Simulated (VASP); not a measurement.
A convergence study with VASP on AlN (zinc blende): a few settings are varied, all else stays as given below, so the limit is that of these other settings.

```xyz
2
Lattice="0.0000 2.1900 2.1900 2.1900 0.0000 2.1900 2.1900 2.1900 0.0000" Properties=species:S:1:pos:R:3 pbc="T T T"
Al     0.0000     0.0000     0.0000
N      1.0950     1.0950     1.0950
```

All values below come from LDA (Ceperley-Alder, Perdew-Zunger), VASP's LDA PAW potentials (set 64) (plane waves; VASP). The last row used: 700 eV cut-off, 18×18×18 Γ-centred mesh, second-order Methfessel-Paxton smearing of 0.40 eV, potentials Al N.

Gaps are read on the run's mesh, which can miss a band edge.

```
setting                                   E (eV/atom)  pressure (GPa)  gap on the mesh (eV)  irreducible k-points
----------------------------------------  -----------  --------------  --------------------  --------------------
ISMEAR = -1, SIGMA = 0.01, 6×6×6 mesh         -8.1850           -4.80                 3.218                    16
ISMEAR = -1, SIGMA = 0.1, 6×6×6 mesh          -8.1850           -4.80                 3.218                    16
ISMEAR = 0, SIGMA = 0.01, 6×6×6 mesh          -8.1850           -4.80                 3.218                    16
ISMEAR = 0, SIGMA = 0.2, 6×6×6 mesh           -8.1850           -4.80                 3.218                    16
ISMEAR = 1, SIGMA = 0.05, 6×6×6 mesh          -8.1850           -4.80                 3.218                    16
ISMEAR = 1, SIGMA = 0.2, 6×6×6 mesh           -8.1847           -4.80                 3.218                    16
ISMEAR = 2, SIGMA = 0.05, 6×6×6 mesh          -8.1850           -4.80                 3.218                    16
ISMEAR = 2, SIGMA = 0.2, 6×6×6 mesh           -8.1848           -4.79                 3.218                    16
ISMEAR = -1, SIGMA = 0.01, 12×12×12 mesh      -8.1859           -4.80                 3.220                    72
ISMEAR = -1, SIGMA = 0.2, 12×12×12 mesh       -8.1859           -4.80                 3.220                    72
ISMEAR = 0, SIGMA = 0.01, 12×12×12 mesh       -8.1859           -4.80                 3.220                    72
ISMEAR = 0, SIGMA = 0.4, 12×12×12 mesh        -8.1859           -4.80                 3.220                    72
ISMEAR = 1, SIGMA = 0.05, 12×12×12 mesh       -8.1859           -4.80                 3.220                    72
ISMEAR = 1, SIGMA = 0.4, 12×12×12 mesh        -8.1856           -4.82                 3.222                    72
ISMEAR = 2, SIGMA = 0.05, 12×12×12 mesh       -8.1859           -4.80                 3.220                    72
ISMEAR = 2, SIGMA = 0.4, 12×12×12 mesh        -8.1857           -4.80                 3.221                    72
ISMEAR = -1, SIGMA = 0.05, 18×18×18 mesh      -8.1859           -4.80                 3.220                   195
ISMEAR = -1, SIGMA = 0.2, 18×18×18 mesh       -8.1859           -4.80                 3.220                   195
ISMEAR = 0, SIGMA = 0.1, 18×18×18 mesh        -8.1859           -4.80                 3.220                   195
ISMEAR = 0, SIGMA = 0.4, 18×18×18 mesh        -8.1859           -4.80                 3.220                   195
ISMEAR = 1, SIGMA = 0.1, 18×18×18 mesh        -8.1859           -4.80                 3.220                   195
ISMEAR = 1, SIGMA = 0.4, 18×18×18 mesh        -8.1856           -4.82                 3.222                   195
ISMEAR = 2, SIGMA = 0.1, 18×18×18 mesh        -8.1859           -4.80                 3.220                   195
ISMEAR = 2, SIGMA = 0.4, 18×18×18 mesh        -8.1856           -4.80                 3.221                   195
```

AlN is an insulator, whose bands should be either full or empty. The small shifts in energy with wide Methfessel-Paxton smearing (ISMEAR = 1 or 2) are therefore artefacts of the smearing.

Left out are rungs that failed or repeat a setting and relaxations that didn't move; long series are thinned to 24 rows.

The compound is AlN in the zinc blende structure, a metastable form; wurtzite is the usual one. The cell was not relaxed at this level.
